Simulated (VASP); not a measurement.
Level of theory: PBE GGA, VASP's PBE PAW potentials (set 64) (plane waves; VASP 6.6.1).

A VASP calculation is set up with these files.

POSCAR:
```
FeS2
1
    4.5057240000     0.0000000000     0.0000000000
    0.0000000000     5.4942070000     0.0000000000
    0.0000000000     0.0000000000     3.4388360000
Fe S
2 4
Direct
  0.5000000000   0.5000000000   0.5000000000
  0.0000000000   0.0000000000   0.0000000000
  0.2995900000   0.8781800000   0.5000000000
  0.7004100000   0.1218200000   0.5000000000
  0.7995900000   0.6218200000   0.0000000000
  0.2004100000   0.3781800000   0.0000000000
```

File KPOINTS:
```
Regular mesh
0
G
4 4 5
```

INCAR:
```
# general
SYSTEM  = FeS2
PREC    = Accurate
ENCUT   = 300
LREAL   = .FALSE.
LASPH   = .TRUE.

# electronic loop
EDIFF   = 1E-6
NELM    = 100
ALGO    = Normal
LMAXMIX = 4

# smearing
ISMEAR  = 0
SIGMA   = 0.01

# functional
GGA     = PE

# ions
ISIF    = 2

# output
LWAVE   = .FALSE.
LCHARG  = .FALSE.
```

POTCAR, in this order: Fe S (PBE.64 set). Program: vasp_std.

Output of the run:

OUTCAR:
```
 ion  position               nearest neighbor table
   1  0.500  0.500  0.500-   3 2.27   4 2.27   5 2.29   6 2.29   5 2.29   6 2.29
   2  0.000  0.000  0.000-   5 2.27   6 2.27   3 2.29   4 2.29   3 2.29   4 2.29
   3  0.300  0.878  0.500-   4 2.25   1 2.27   2 2.29   2 2.29
   4  0.700  0.122  0.500-   3 2.25   1 2.27   2 2.29   2 2.29
   5  0.800  0.622  0.000-   6 2.25   2 2.27   1 2.29   1 2.29
   6  0.200  0.378  0.000-   5 2.25   2 2.27   1 2.29   1 2.29
  LATTYP: Found a simple orthorhombic cell.
 ALAT       =     3.4388360000
 B/A-ratio  =     1.3102468393
 C/A-ratio  =     1.5976938127
 Subroutine PRICEL returns:
 Original cell was already a primitive cell.
 Subroutine GETGRP returns: Found  8 space group operations
The static configuration has the point symmetry C_2h.
 The point group associated with its full space group is D_2h.
The dynamic configuration has the point symmetry C_2h.
 Subroutine INISYM returns: Found  8 space group operations
 Subroutine IBZKPT returns following result:
 Found     27 irreducible k-points:

 Following reciprocal coordinates:
            Coordinates               Weight
  0.000000  0.000000  0.000000      1.000000
  0.250000  0.000000  0.000000      2.000000
...
```

OSZICAR:
```
       N       E                     dE             d eps       ncg     rms          rms(c)
DAV:   1     0.253659770875E+03    0.25366E+03   -0.12775E+04  1296   0.110E+03
DAV:   2    -0.395100013264E+01   -0.25761E+03   -0.25345E+03  1304   0.318E+02
DAV:   3    -0.379940042697E+02   -0.34043E+02   -0.33402E+02  2024   0.111E+02
DAV:   4    -0.393529459331E+02   -0.13589E+01   -0.13456E+01  1792   0.239E+01
DAV:   5    -0.393925223410E+02   -0.39576E-01   -0.39539E-01  1856   0.406E+00    0.265E+01
DAV:   6    -0.511109043047E+02   -0.11718E+02   -0.14940E+02  1936   0.137E+02    0.401E+01
DAV:   7    -0.354869964955E+02    0.15624E+02   -0.70014E+01  2024   0.137E+02    0.906E+00
DAV:   8    -0.361953339318E+02   -0.70834E+00   -0.91439E+00  1600   0.171E+01    0.559E+00
DAV:   9    -0.360159727650E+02    0.17936E+00   -0.70869E-01  1992   0.956E+00    0.175E+00
DAV:  10    -0.360095162754E+02    0.64565E-02   -0.17808E-01  2152   0.351E+00    0.623E-01
DAV:  11    -0.360076689085E+02    0.18474E-02   -0.15859E-02  2040   0.126E+00    0.261E-01
DAV:  12    -0.360074225274E+02    0.24638E-03   -0.14338E-03  1768   0.237E-01    0.128E-01
DAV:  13    -0.360073857401E+02    0.36787E-04   -0.23711E-04  1912   0.958E-02    0.472E-02
DAV:  14    -0.360073845614E+02    0.11787E-05   -0.24266E-05  2096   0.380E-02    0.218E-02
DAV:  15    -0.360073868986E+02   -0.23372E-05   -0.21586E-06  1144   0.132E-02    0.829E-03
DAV:  16    -0.360073869092E+02   -0.10603E-07   -0.27979E-07   936   0.574E-03
   1 F= -.36007387E+02 E0= -.36007387E+02  d E =-.241731E-15
```

### OUTCAR
```
------------------------ aborting loop because EDIFF is reached ----------------------------------------
  FORCE on cell =-STRESS in cart. coord.  units (eV):
  Direction    XX          YY          ZZ          XY          YZ          ZX
  --------------------------------------------------------------------------------------
  Total       -3.2680056     -3.5224648     -3.6518053      0.0000000      0.0000000      0.0000000
  in kB      -61.5052668    -66.2942973    -68.7285422      0.0000000      0.0000000      0.0000000
  external PRESSURE =     -65.5093688 kB  Pullay stress =       0.0000000 kB
  volume of cell :       85.13
      direct lattice vectors                 reciprocal lattice vectors
     4.505724000  0.000000000  0.000000000     0.221939915  0.000000000  0.000000000
     0.000000000  5.494207000  0.000000000     0.000000000  0.182009888  0.000000000
     0.000000000  0.000000000  3.438836000     0.000000000  0.000000000  0.290796072
  FREE ENERGIE OF THE ION-ELECTRON SYSTEM (eV)
  ---------------------------------------------------
  free  energy   TOTEN  =       -36.0073869092 eV

  energy  without entropy=      -36.0073869092  energy(sigma->0) =      -36.00738691
```
(Selected blocks of OUTCAR.)

**OUTCAR**
```
 val. band max:        7.1821100464   @ k =   0.2500   0.0000   0.2000

 cond. band min:       7.9993587307   @ k =   0.0000   0.5000   0.4000


 Fermi energy:         7.2348219397

 k-point     1 :       0.0000    0.0000    0.0000
  band No.  band energies     occupation
      1      -9.2539      2.00000
      2      -7.1326      2.00000
      3      -5.1483      2.00000
      4      -4.5193      2.00000
      5      -0.1156      2.00000
      6       1.3842      2.00000
      7       1.7459      2.00000
      8       2.3381      2.00000
      9       3.1871      2.00000
     10       3.2257      2.00000
     11       3.7116      2.00000
     12       3.8444      2.00000
     13       3.9282      2.00000
     14       5.6331      2.00000
     15       5.9552      2.00000
     16       6.2044      2.00000
     17       6.3285      2.00000
     18       6.5217      2.00000
     19       6.5567      2.00000
     20       6.7321      2.00000
     21       8.4054      0.00000
     22       8.4814      0.00000
     23       9.8219      0.00000
     24      10.0783      0.00000

 k-point     2 :       0.2500    0.0000    0.0000
  band No.  band energies     occupation
      1      -8.9029      2.00000
      2      -7.1729      2.00000
      3      -5.3195      2.00000
      4      -5.2374      2.00000
      5       0.2566      2.00000
      6       0.5656      2.00000
      7       1.4295      2.00000
      8       2.9620      2.00000
      9       3.3475      2.00000
     10       3.4274      2.00000
     11       4.1955      2.00000
     12       4.3516      2.00000
     13       4.3622      2.00000
     14       5.8144      2.00000
     15       6.0914      2.00000
     16       6.2561      2.00000
     17       6.4580      2.00000
     18       6.5425      2.00000
     19       6.5560      2.00000
     20       6.8527      2.00000
     21       8.6358      0.00000
     22       8.9104      0.00000
     23       9.1481      0.00000
     24       9.3021      0.00000
...
```

At this cut-off the stress carries a Pulay error, which pulls relaxed volumes low.

The structure comes from a computed database's FeS2 entry; how it stands against other phases isn't given here. The cell was not relaxed at this level. The run is one of a series of settings (KPOINTS 4×4×5 Γ-centred mesh against the base run), some of them coarse on purpose. The run is not spin-polarised, so no magnetic state was tried.
